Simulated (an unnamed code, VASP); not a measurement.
# Two plane-wave programs on PbCF2

```
CELL_PARAMETERS angstrom
3.89325 0.00000 0.00000
-1.94663 3.44047 0.00000
0.00000 0.00000 32.00000
ATOMIC_POSITIONS crystal
C 0.33457 0.66914 0.51005
Pb 0.66527 0.33054 0.48900
F 0.33532 0.67063 0.55340
F 0.66485 0.32969 0.42567
```

Change from the starting cell: strain along x -0.020, atoms relaxed.

Alike in both runs: functional PBE; dispersion D3(BJ); k mesh 12 × 12 × 1; occupations gaussian, width 0.1 eV; no spin polarisation.

The unnamed code relaxed the structure, and its values are those at the end. VASP's run is a single point on that final structure, the one shown.

|  | VASP | unnamed code |
| --- | --- | --- |
| version | VASP 6.6.1 | unnamed code |
| potentials or method | VASP PAW PBE potentials, release 64 (C, Pb_d, F) | scalar-relativistic, plane waves, PAW |
| plane-wave cutoff (eV) | 520 | 420 |
| valence electrons in the cell | 32 | 32 |

|  | VASP | unnamed code | unnamed code less VASP |
| --- | --- | --- | --- |
| gap on the k mesh at the Fermi level (eV) | 0.09 | 0.09 | 0.000 |
| least direct gap on the mesh (eV) | 0.10 | 0.10 | 0.000 |
| rms of the force components (eV/Å) | 0.142 | 0.001 | -0.1414 |

One of these differences is far larger than is usual between the two programs; its cause wasn't traced. The unnamed code warned: «stress_scf_threshold_loose».

Caveats: spin-orbit coupling is left out, which as a rule narrows the gap of such compounds by several tenths of an eV.
